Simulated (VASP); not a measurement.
G0W0@PBE gap of SiC (zinc blende) on a 4×4×4 Γ-centred mesh, against NBANDS, at ENCUTGW = 200 and NOMEGA = 64; VASP with its GW potentials, 500 eV. The gap is the smallest on this mesh. Fit it as a straight line in 1/NBANDS.

```json
[
 {"NBANDS": "96", "gap (eV)": "2.138"},
 {"NBANDS": "144", "gap (eV)": "2.173"},
 {"NBANDS": "224", "gap (eV)": "2.186"},
 {"NBANDS": "320", "gap (eV)": "2.197"}
]
```

Task: Fit the rows as the text says and predict the value at 448.

Result: The line's intercept is 2.223 eV. The line misses the rows by up to 0.005 and gives 2.205 at 448. The run gave 2.191, -0.014 from the line, and below the gap at 320, so the form doesn't hold that far and the intercept can't be taken as the limit in NBANDS.

Left out are failed runs, those that VASP or the mesh makes unfit, and the lowest settings.

The compound is SiC in the zinc blende structure. The cell was not relaxed at this level.
